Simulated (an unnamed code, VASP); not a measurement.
## MgBr2: VASP beside the unnamed code

```
Mg Br
1.0
     3.72400    0.00000    0.00000
    -1.86200    3.22508    0.00000
     0.00000    0.00000   32.00000
Mg Br
1 2
Direct
  0.00000 0.00000 0.50000
  0.33333 0.66667 0.55223
  0.33333 0.66667 0.44777
```

Alike in both runs: task single point; functional r2SCAN; k mesh 9 × 9 × 1; occupations gaussian, width 0.02 eV; no spin polarisation.

```csv
,VASP,unnamed code
version,VASP 6.6.1,unnamed code
potentials or method,"VASP PAW PBE potentials, release 64 (Mg, Br)","scalar-relativistic, plane waves, PAW"
plane-wave cutoff (eV),520,500
valence electrons in the cell,16,24
```

|  | VASP | unnamed code | unnamed code less VASP |
| --- | --- | --- | --- |
| gap on the k mesh at the Fermi level (eV) | 4.59 | 4.61 | +0.019 |
| least direct gap on the mesh (eV) | 4.59 | 4.61 | +0.019 |
| rms of the force components (eV/Å) | 0.041 | 0.027 | -0.0140 |

Atom by atom the forces differ by 0.014 eV/Å (rms over components). The functional is the same, so the differences come from potentials, cutoffs and numerics. The two sets of potentials don't hold the same shells in valence.

Caveats: the PAW data sets were made with another functional, which shifts forces and pressure a little (VASP).
